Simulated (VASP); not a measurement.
# VSe (Pm-3m) in VASP: further runs, part 2 of 2

VASP 6.6.1.

## (3) Single point, PBE+U, collinear spin, ferrimagnetic start

The input, INCAR:

```
SYSTEM = VSe
ALGO = Normal
EDIFF = 1E-6
ENCUT = 500
GGA = PE
GGA_COMPAT = .FALSE.
ISIF = 2
ISMEAR = 0
ISPIN = 2
LASPH = .TRUE.
LCHARG = .FALSE.
LDAU = .TRUE.
LDAUJ = 0 0
LDAUL = 2 -1
LDAUPRINT = 1
LDAUTYPE = 2
LDAUU = 3 0
LMAXMIX = 4
LORBIT = 11
LREAL = .FALSE.
LWAVE = .FALSE.
MAGMOM = 3.14 -0.26
NBANDS = 20
NELM = 200
PREC = Accurate
SIGMA = 0.05
```

The input, KPOINTS:

```
k-points
0
G
  6 6 6
  0 0 0
```

The input, POSCAR:

```
VSe
1.0
    3.3195141700      0.0000000000      0.0000000000
    0.0000000000      3.3195141700      0.0000000000
    0.0000000000      0.0000000000      3.3195141700
V Se
1 1
Direct
    0.0000000000      0.0000000000      0.0000000000
    0.5000000000      0.5000000000      0.5000000000
```

Potentials or basis: VASP PAW PBE potentials, release 64 (V_sv, Se).

The run is started by

```bash
$ cat potpaw_PBE.64/V_sv/POTCAR potpaw_PBE.64/Se/POTCAR > POTCAR
$ mpirun -np 1 vasp_std > vasp.out
```

OUTCAR:

```text
SYSTEM = VSe
   EDIFF = 1E-6
   ENCUT = 500
   GGA = PE
   ISIF = 2
   ISMEAR = 0
   ISPIN = 2
   LASPH = .TRUE.
   LORBIT = 11
   LREAL = .FALSE.
   NELM = 200
   PREC = Accurate

 ion  position               nearest neighbor table
   1  0.000  0.000  0.000-
   2  0.500  0.500  0.500-

  LATTYP: Found a simple cubic cell.
 ALAT       =     3.3195141700

  Lattice vectors:

 A1 = (   3.3195141700,   0.0000000000,   0.0000000000)
 A2 = (   0.0000000000,   3.3195141700,   0.0000000000)
 A3 = (   0.0000000000,   0.0000000000,   3.3195141700)

Analysis of symmetry for initial positions (statically):
=====================================================================
 Subroutine PRICEL returns:
 Original cell was already a primitive cell.

 Routine SETGRP: Setting up the symmetry group for a
 simple cubic supercell.

 Subroutine GETGRP returns: Found 48 space group operations
 (whereof 48 operations were pure point group operations)
 out of a pool of 48 trial point group operations.

The static configuration has the point symmetry O_h .

Analysis of symmetry for dynamics (positions and initial velocities):
=====================================================================
 Subroutine PRICEL returns:
 Original cell was already a primitive cell.

 Routine SETGRP: Setting up the symmetry group for a
 simple cubic supercell.

 Subroutine GETGRP returns: Found 48 space group operations
 (whereof 48 operations were pure point group operations)
 out of a pool of 48 trial point group operations.

The dynamic configuration has the point symmetry O_h .

Analysis of structural, dynamic, and magnetic symmetry:
=====================================================================
 Subroutine PRICEL returns:
 Original cell was already a primitive cell.

 Routine SETGRP: Setting up the symmetry group for a
 simple cubic supercell.

 Subroutine GETGRP returns: Found 48 space group operations
 (whereof 48 operations were pure point group operations)
 out of a pool of 48 trial point group operations.

The overall configuration has the point symmetry O_h .

 Subroutine INISYM returns: Found 48 space group operations
 (whereof 48 operations are pure point group operations),
 and found     1 'primitive' translations

----------------------------------------------------------------------------------------

                                     Primitive cell

  volume of cell :      36.5783

  direct lattice vectors                    reciprocal lattice vectors
     3.319514170  0.000000000  0.000000000     0.301248902  0.000000000  0.000000000
     0.000000000  3.319514170  0.000000000     0.000000000  0.301248902  0.000000000
     0.000000000  0.000000000  3.319514170     0.000000000  0.000000000  0.301248902

  length of vectors
     3.319514170  3.319514170  3.319514170     0.301248902  0.301248902  0.301248902

  position of ions in fractional coordinates (direct lattice)
[... 113 lines left out ...]
 maximum number of plane-waves:       952
   NGX = 13   NGY = 13   NGZ = 13

atom =   1  type =  1  l = 2

 onsite density matrix

spin component  1

  0.6844  0.0000  0.0000 -0.0000  0.0000
  0.0000  0.6844 -0.0000 -0.0000  0.0000
  0.0000 -0.0000  0.4283 -0.0000 -0.0000
 -0.0000 -0.0000 -0.0000  0.6844  0.0000
  0.0000  0.0000 -0.0000  0.0000  0.4283

spin component  2

  0.0465 -0.0000  0.0000  0.0000  0.0000
 -0.0000  0.0465  0.0000  0.0000  0.0000
  0.0000  0.0000  0.0115  0.0000 -0.0000
  0.0000  0.0000  0.0000  0.0465  0.0000
  0.0000  0.0000 -0.0000  0.0000  0.0115

 occupancies and eigenvectors

  o =  0.0115  v =  0.0000  0.0000  0.0000  0.0000  0.0000 -0.0000 -0.0000  0.0668 -0.0000  0.9978      0.0000  0.0000  0.0000  0.0000  0.0000  0.0000  0.0000  0.0000  0.0000  0.0000
  o =  0.0115  v =  0.0000  0.0000  0.0000  0.0000  0.0000  0.0000  0.0000 -0.9978  0.0000  0.0668      0.0000  0.0000  0.0000  0.0000  0.0000  0.0000  0.0000  0.0000  0.0000  0.0000
  o =  0.0465  v =  0.0000  0.0000  0.0000  0.0000  0.0000 -0.9489 -0.3155 -0.0000  0.0062 -0.0000      0.0000  0.0000  0.0000  0.0000  0.0000  0.0000  0.0000  0.0000  0.0000  0.0000
  o =  0.0465  v =  0.0000  0.0000  0.0000  0.0000  0.0000  0.3155 -0.9489 -0.0000  0.0059 -0.0000      0.0000  0.0000  0.0000  0.0000  0.0000  0.0000  0.0000  0.0000  0.0000  0.0000
  o =  0.0465  v =  0.0000  0.0000  0.0000  0.0000  0.0000 -0.0040 -0.0076 -0.0000 -1.0000  0.0000      0.0000  0.0000  0.0000  0.0000  0.0000  0.0000  0.0000  0.0000  0.0000  0.0000
  o =  0.4283  v =  0.0000 -0.0000  0.9999  0.0000  0.0171  0.0000  0.0000  0.0000  0.0000  0.0000      0.0000  0.0000  0.0000  0.0000  0.0000  0.0000  0.0000  0.0000  0.0000  0.0000
  o =  0.4283  v =  0.0000  0.0000 -0.0171 -0.0000  0.9999  0.0000  0.0000  0.0000  0.0000  0.0000      0.0000  0.0000  0.0000  0.0000  0.0000  0.0000  0.0000  0.0000  0.0000  0.0000
  o =  0.6844  v =  0.0000  0.3988  0.0000 -0.9170 -0.0000  0.0000  0.0000  0.0000  0.0000  0.0000      0.0000  0.0000  0.0000  0.0000  0.0000  0.0000  0.0000  0.0000  0.0000  0.0000
  o =  0.6844  v =  0.0000 -0.9170 -0.0000 -0.3988  0.0000  0.0000  0.0000  0.0000  0.0000  0.0000      0.0000  0.0000  0.0000  0.0000  0.0000  0.0000  0.0000  0.0000  0.0000  0.0000
  o =  0.6844  v =  1.0000  0.0000  0.0000  0.0000  0.0000  0.0000  0.0000  0.0000  0.0000  0.0000      0.0000  0.0000  0.0000  0.0000  0.0000  0.0000  0.0000  0.0000  0.0000  0.0000

 number of electron      19.0000016 magnetization       2.9721764

 Free energy of the ion-electron system (eV)
  ---------------------------------------------------
  ext. energy  EPLUGINS =         0.00000000
  ---------------------------------------------------
  free energy    TOTEN  =       -10.61280774 eV

  energy without entropy =      -10.61194376  energy(sigma->0) =      -10.61237575

 E-fermi :   7.4000     XC(G=0): -11.0099

 val. band max:        7.3747334958   @ k =   0.3333   0.0000   0.0000
 cond. band min:       7.4293535618   @ k =   0.1667   0.0000   0.0000
 fundamental gap:      0.0546200660
 Fermi energy:         7.3999794772

 spin component 1

 k-point     1 :       0.0000    0.0000    0.0000
  band No.  band energies     occupation
      1     -57.8982      1.00000
      2     -31.7552      1.00000
      3     -31.7552      1.00000
      4     -31.7552      1.00000
      5      -7.5887      1.00000
      6       5.3247      1.00000
[... 436 lines left out ...]
      6       1.7247      1.00000
[... 12 lines left out ...]
     19      26.8323      0.00000
     20      26.8323      0.00000
 Fermi energy:         7.3999794772

 spin component 2

 k-point     1 :       0.0000    0.0000    0.0000
  band No.  band energies     occupation
      1     -55.1611      1.00000
      2     -29.0313      1.00000
      3     -29.0313      1.00000
      4     -29.0313      1.00000
      5      -7.7396      1.00000
      6       5.7842      1.00000
[... 449 lines left out ...]
     19      27.3772      0.00000
     20      27.3772      0.00000

------------------------ aborting loop because EDIFF is reached ----------------------------------------

  FORCE on cell =-STRESS in cart. coord.  units (eV):
  Direction    XX          YY          ZZ          XY          YZ          ZX
  --------------------------------------------------------------------------------------
  -------------------------------------------------------------------------------------
  Total       -0.3510916     -0.3510916     -0.3510916     -0.0000000      0.0000000     -0.0000000
  in kB      -15.3782673    -15.3782673    -15.3782673     -0.0000000      0.0000000     -0.0000000
  external PRESSURE =     -15.3782673 kB  Pullay stress =       0.0000000 kB

 VOLUME and BASIS-vectors are now :
 -----------------------------------------------------------------------------
  energy-cutoff  :      500.00
  volume of cell :       36.58
      direct lattice vectors                 reciprocal lattice vectors
     3.319514170  0.000000000  0.000000000     0.301248902  0.000000000  0.000000000
     0.000000000  3.319514170  0.000000000     0.000000000  0.301248902  0.000000000
     0.000000000  0.000000000  3.319514170     0.000000000  0.000000000  0.301248902

 POSITION                                       TOTAL-FORCE (eV/Angst)
 -----------------------------------------------------------------------------------
      0.00000      0.00000      0.00000         0.000000      0.000000      0.000000
      1.65976      1.65976      1.65976         0.000000      0.000000      0.000000
 -----------------------------------------------------------------------------------
    total drift:                                0.000000      0.000000      0.000000

  FREE ENERGIE OF THE ION-ELECTRON SYSTEM (eV)
  ---------------------------------------------------
  free  energy   TOTEN  =       -10.6128077354 eV

  energy  without entropy=      -10.6119437614  energy(sigma->0) =      -10.61237575

 total charge

# of ion       s       p       d       tot
------------------------------------------
    1        2.159   6.087   3.052  11.298
    2        1.488   2.288   0.052   3.828
--------------------------------------------------
tot          3.647   8.375   3.104  15.127

 magnetization (x)

# of ion       s       p       d       tot
------------------------------------------
    1        0.050   0.041   2.733   2.824
    2        0.014  -0.357   0.030  -0.313
--------------------------------------------------
tot          0.064  -0.317   2.764   2.511
```

OSZICAR:

```text
N       E                     dE             d eps       ncg     rms          rms(c)
DAV:   1     0.151338238038E+03    0.15134E+03   -0.88725E+03  1600   0.901E+02
DAV:   2    -0.541567581327E+01   -0.15675E+03   -0.15078E+03  1704   0.278E+02
DAV:   3    -0.110566901869E+02   -0.56410E+01   -0.55805E+01  1844   0.539E+01
DAV:   4    -0.110948301891E+02   -0.38140E-01   -0.38131E-01  1716   0.471E+00
DAV:   5    -0.110950455716E+02   -0.21538E-03   -0.21538E-03  1840   0.401E-01    0.134E+01
DAV:   6    -0.107111095618E+02    0.38394E+00   -0.98531E+00  1732   0.239E+01    0.129E+01
DAV:   7    -0.105481860111E+02    0.16292E+00   -0.11289E+00  1688   0.121E+01    0.258E+00
DAV:   8    -0.105754610013E+02   -0.27275E-01   -0.18481E-01  1716   0.314E+00    0.153E+00
DAV:   9    -0.105901768247E+02   -0.14716E-01   -0.49648E-02  1700   0.876E-01    0.766E-01
DAV:  10    -0.105996374156E+02   -0.94606E-02   -0.24746E-02  1732   0.439E-01    0.478E-01
DAV:  11    -0.106083535098E+02   -0.87161E-02   -0.29542E-02  1708   0.481E-01    0.269E-01
DAV:  12    -0.106125092900E+02   -0.41558E-02   -0.21942E-02  1680   0.346E-01    0.122E-01
DAV:  13    -0.106127654853E+02   -0.25620E-03   -0.73286E-04  1692   0.133E-01    0.344E-02
DAV:  14    -0.106127968151E+02   -0.31330E-04   -0.11606E-04  1696   0.438E-02    0.180E-02
DAV:  15    -0.106128060988E+02   -0.92837E-05   -0.46523E-05  1672   0.225E-02    0.789E-03
DAV:  16    -0.106128073929E+02   -0.12940E-05   -0.74190E-06  1284   0.841E-03    0.441E-03
DAV:  17    -0.106128077354E+02   -0.34254E-06   -0.66481E-07   860   0.301E-03
   1 F= -.10612808E+02 E0= -.10612376E+02  d E =-.863974E-03  mag=     2.9722
```

It took 20 s on 1 thread of Intel Xeon 8481C, shared host; peak memory 0.16 GiB.

What came out:

| Quantity | Value |
| --- | --- |
| Free energy | -10.6128 eV |
| Pressure | -1.5 GPa |
| Band gap on the k mesh | zero (filled and empty bands overlap) |
| Net moment | 2.97 μB per cell |
| Site moments | V +2.82; Se -0.31 μB |
| Valence electrons inside the program's atomic spheres | V 11.30; Se 3.83 |

Eigenvalues of the final occupation matrices:
```
    site  spin  trace               eigenvalues
site 1 d     1   2.91  0.43 0.43 0.68 0.68 0.68
site 1 d     2   0.16  0.01 0.01 0.05 0.05 0.05
```

The gap in the log of VASP goes by the Fermi energy; the results here count the filled bands.